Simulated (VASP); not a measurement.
These are rev-vdW-DF2, VASP's PBE PAW potentials (set 64) (plane waves; VASP) values and carry that method's errors.

VASP ran on this input.

POSCAR:
```
PbO2
1
    4.9222262436     0.0000000000     0.0000000000
    0.0000000000     4.9222262436     0.0000000000
    0.0000000000     0.0000000000     3.3796866103
Pb O
2 4
Direct
  0.0000000000   0.0000000000   0.0000000000
  0.5000000000   0.5000000000   0.5000000000
  0.3073757315   0.3073757315   0.0000000000
  0.8073757315   0.1926242685   0.5000000000
  0.1926242685   0.8073757315   0.5000000000
  0.6926242685   0.6926242685   0.0000000000
```

**KPOINTS**
```
Automatic
0
gamma
  5 5 7
```

### INCAR
```
AGGAC=0.0
ALGO=Normal
EDIFF=1E-7
EDIFFG=-0.01
ENCUT=520
GGA=MK
IBRION=2
ISIF=4
ISMEAR=0
LASPH=.True.
LCHARG=.False.
LMAXMIX=4
LREAL=.False.
LUSE_VDW=.True.
LWAVE=.False.
NELM=100
NSW=30
PARAM1=0.1234568
PARAM2=0.7114
PREC=Accurate
SIGMA=0.05
SYSTEM=PbO2
ZAB_VDW=-1.8867
```

POTCAR, in this order: Pb_d O (PBE.64 set). Program: vasp_std.

Output

### OSZICAR
```
       N       E                     dE             d eps       ncg     rms          rms(c)
DAV:   1     0.709225261307E+03    0.70923E+03   -0.26457E+04  1488   0.206E+03
DAV:   2     0.676951745590E+02   -0.64153E+03   -0.61947E+03  1663   0.555E+02
DAV:   3    -0.232231065799E+02   -0.90918E+02   -0.89401E+02  1947   0.231E+02
DAV:   4    -0.265743683160E+02   -0.33513E+01   -0.33409E+01  1850   0.488E+01
DAV:   5    -0.267109777261E+02   -0.13661E+00   -0.13658E+00  2007   0.905E+00    0.142E+01
DAV:   6    -0.208040450528E+02    0.59069E+01   -0.26032E+01  2299   0.593E+01    0.437E+00
DAV:   7    -0.208359141390E+02   -0.31869E-01   -0.18073E+00  1653   0.105E+01    0.271E+00
DAV:   8    -0.208177616678E+02    0.18152E-01   -0.49954E-01  2357   0.761E+00    0.122E+00
DAV:   9    -0.207861988353E+02    0.31563E-01   -0.12721E-01  2401   0.472E+00    0.137E-01
DAV:  10    -0.207874120630E+02   -0.12132E-02   -0.10010E-02  1717   0.635E-01    0.864E-02
DAV:  11    -0.207874306581E+02   -0.18595E-04   -0.31873E-04  2279   0.181E-01    0.300E-02
DAV:  12    -0.207874219535E+02    0.87045E-05   -0.23137E-05  2305   0.534E-02    0.152E-02
DAV:  13    -0.207874175165E+02    0.44370E-05   -0.19261E-05  2506   0.573E-02    0.257E-03
DAV:  14    -0.207874179729E+02   -0.45637E-06   -0.18600E-06  2173   0.131E-02    0.136E-03
DAV:  15    -0.207874180140E+02   -0.41117E-07   -0.22676E-08  1122   0.127E-03
   1 F= -.20787418E+02 E0= -.20787380E+02  d E =-.207874E+02
       N       E                     dE             d eps       ncg     rms          rms(c)
DAV:   1    -0.208168894579E+02   -0.29471E-01   -0.29260E+00  1488   0.127E+01    0.893E-01
DAV:   2    -0.208073742488E+02    0.95152E-02   -0.12432E-01  1913   0.328E+00    0.535E-01
DAV:   3    -0.207971829247E+02    0.10191E-01   -0.14728E-02  2177   0.159E+00    0.882E-02
DAV:   4    -0.207973583516E+02   -0.17543E-03   -0.34058E-03  2003   0.439E-01    0.400E-02
DAV:   5    -0.207973332596E+02    0.25092E-04   -0.15867E-04  1887   0.136E-01    0.821E-03
DAV:   6    -0.207973347207E+02   -0.14611E-05   -0.35904E-05  2008   0.536E-02    0.588E-03
DAV:   7    -0.207973347949E+02   -0.74170E-07   -0.15233E-06  1974   0.119E-02    0.316E-03
DAV:   8    -0.207973348798E+02   -0.84886E-07   -0.35554E-07  1505   0.520E-03
   2 F= -.20797335E+02 E0= -.20797296E+02  d E =-.991687E-02
       N       E                     dE             d eps       ncg     rms          rms(c)
DAV:   1    -0.208013532686E+02   -0.40185E-02   -0.48183E-01  1488   0.516E+00    0.361E-01
DAV:   2    -0.207998300284E+02    0.15232E-02   -0.20490E-02  1929   0.135E+00    0.216E-01
DAV:   3    -0.207981576570E+02    0.16724E-02   -0.24355E-03  2169   0.644E-01    0.347E-02
DAV:   4    -0.207981881820E+02   -0.30525E-04   -0.55216E-04  1988   0.175E-01    0.161E-02
DAV:   5    -0.207981842013E+02    0.39807E-05   -0.23978E-05  1887   0.519E-02    0.304E-03
DAV:   6    -0.207981845420E+02   -0.34074E-06   -0.56267E-06  1852   0.192E-02    0.245E-03
DAV:   7    -0.207981845347E+02    0.73396E-08   -0.17439E-07  1163   0.451E-03
   3 F= -.20798185E+02 E0= -.20798145E+02  d E =-.107665E-01
       N       E                     dE             d eps       ncg     rms          rms(c)
DAV:   1    -0.208015640843E+02   -0.33795E-02   -0.45394E-01  1496   0.494E+00    0.322E-01
DAV:   2    -0.208005989710E+02    0.96511E-03   -0.11857E-02  2342   0.109E+00    0.190E-01
DAV:   3    -0.207997168742E+02    0.88210E-03   -0.94243E-04  2259   0.389E-01    0.311E-02
DAV:   4    -0.207997111056E+02    0.57685E-05   -0.18116E-04  2278   0.106E-01    0.779E-03
DAV:   5    -0.207997117730E+02   -0.66742E-06   -0.35621E-06  1812   0.202E-02    0.293E-03
DAV:   6    -0.207997119455E+02   -0.17246E-06   -0.48125E-07  1839   0.688E-03    0.909E-04
DAV:   7    -0.207997119634E+02   -0.17899E-07   -0.32160E-08   891   0.172E-03
   4 F= -.20799712E+02 E0= -.20799672E+02  d E =-.152743E-02
       N       E                     dE             d eps       ncg     rms          rms(c)
DAV:   1    -0.208009517145E+02   -0.12398E-02   -0.22620E-01  1496   0.348E+00    0.227E-01
DAV:   2    -0.208004695751E+02    0.48214E-03   -0.59023E-03  2342   0.772E-01    0.134E-01
DAV:   3    -0.208000302276E+02    0.43935E-03   -0.46783E-04  2258   0.274E-01    0.219E-02
DAV:   4    -0.208000274791E+02    0.27485E-05   -0.91070E-05  2271   0.753E-02    0.550E-03
DAV:   5    -0.208000278407E+02   -0.36155E-06   -0.18014E-06  1873   0.146E-02    0.206E-03
DAV:   6    -0.208000279219E+02   -0.81171E-07   -0.17336E-07  1209   0.473E-03
   5 F= -.20800028E+02 E0= -.20799988E+02  d E =-.184339E-02
```

OUTCAR:
```
------------------------ aborting loop because EDIFF is reached ----------------------------------------
  FORCE on cell =-STRESS in cart. coord.  units (eV):
  Direction    XX          YY          ZZ          XY          YZ          ZX
  --------------------------------------------------------------------------------------
  Total        4.4862437      4.4862437      4.4996426     -0.0000000      0.0000000      0.0000000
  in kB       87.7796541     87.7796541     88.0418223     -0.0000000      0.0000000      0.0000000
  external PRESSURE =      87.8670435 kB  Pullay stress =       0.0000000 kB
  volume of cell :       81.88
      direct lattice vectors                 reciprocal lattice vectors
     4.882808332  0.000000000  0.000000000     0.204800175  0.000000000  0.000000000
    -0.000000000  4.882808332  0.000000000    -0.000000000  0.204800175  0.000000000
     0.000000000  0.000000000  3.434473900     0.000000000  0.000000000  0.291165410
 POSITION                                       TOTAL-FORCE (eV/Angst)
 -----------------------------------------------------------------------------------
     -0.00000      0.00000      0.00000         0.000000      0.000000     -0.000000
      2.44140      2.44140      1.71724        -0.000000      0.000000     -0.000000
      1.49933      1.49933      0.00000        -0.001438     -0.001438      0.000000
      3.94074      0.94207      1.71724        -0.001438      0.001438     -0.000000
      0.94207      3.94074      1.71724         0.001438     -0.001438      0.000000
      3.38348      3.38348      0.00000         0.001438      0.001438     -0.000000
 -----------------------------------------------------------------------------------
    total drift:                                0.000000     -0.000000     -0.000000
  FREE ENERGIE OF THE ION-ELECTRON SYSTEM (eV)
  ---------------------------------------------------
  free  energy   TOTEN  =       -20.8000279219 eV

  energy  without entropy=      -20.7999474925  energy(sigma->0) =      -20.79998771

 reached required accuracy - stopping structural energy minimisation
```
(Selected blocks of OUTCAR.)

### CONTCAR
```
PbO2
   1.00000000000000
     4.8828083320698816    0.0000000000000000    0.0000000000000000
    -0.0000000000000000    4.8828083320698816    0.0000000000000000
     0.0000000000000000    0.0000000000000000    3.4344739000530247
  Pb              O
     2     4
Direct
     0.0000000000000000    0.0000000000000000    0.0000000000000000
     0.5000000000000000    0.5000000000000000    0.5000000000000000
     0.3070635739588201    0.3070635739588201    0.0000000000000000
     0.8070635739588200    0.1929364260411799    0.5000000000000000
     0.1929364260411799    0.8070635739588200    0.5000000000000000
     0.6929364260411800    0.6929364260411800    0.0000000000000000
```

File OUTCAR:
```
 val. band max:        4.3605887733   @ k =   0.0000   0.0000   0.1429

 cond. band min:       4.5019329156   @ k =   0.0000   0.0000   0.0000


 Fermi energy:         4.4402521888

 k-point     1 :       0.0000    0.0000    0.0000
  band No.  band energies     occupation
      1     -13.9228      2.00000
      2     -13.7733      2.00000
      3     -12.0096      2.00000
      4     -12.0096      2.00000
      5     -11.0783      2.00000
      6     -10.8391      2.00000
      7     -10.7996      2.00000
      8     -10.7996      2.00000
      9     -10.6221      2.00000
     10     -10.4698      2.00000
     11     -10.4453      2.00000
     12     -10.4161      2.00000
     13     -10.4161      2.00000
     14      -8.1428      2.00000
     15      -3.6760      2.00000
     16       0.8787      2.00000
     17       1.1424      2.00000
     18       1.1424      2.00000
     19       2.2693      2.00000
     20       2.6661      2.00000
     21       2.9320      2.00000
     22       3.7616      2.00000
     23       3.8357      2.00000
     24       3.8357      2.00000
     25       3.8372      2.00000
     26       3.8372      2.00000
     27       4.5019      0.08106
     28       8.7990      0.00000
     29      10.2696      0.00000
     30      10.2696      0.00000
     31      14.1566      0.00000

 k-point     2 :       0.2000    0.0000    0.0000
  band No.  band energies     occupation
      1     -13.8037      2.00000
      2     -13.6978      2.00000
      3     -12.3965      2.00000
      4     -12.2638      2.00000
      5     -10.7927      2.00000
      6     -10.7922      2.00000
      7     -10.7638      2.00000
      8     -10.7022      2.00000
      9     -10.6004      2.00000
     10     -10.4592      2.00000
     11     -10.4255      2.00000
     12     -10.4249      2.00000
     13     -10.3415      2.00000
     14      -8.3094      2.00000
     15      -3.4248      2.00000
     16       0.1617      2.00000
     17       1.0374      2.00000
...
```

Unless said otherwise, spin-orbit coupling is left out, though it shifts the bands of the heavy elements here.

The compound is PbO2 in the rutile structure. This cell is one point of a volume scan, at 0.94 of the reference volume. Symmetry was kept, so distortions that lower it aren't found. The band edges are read only at the points of the 5 5 7 k-mesh, so the true gap can be smaller than they suggest, or closed.
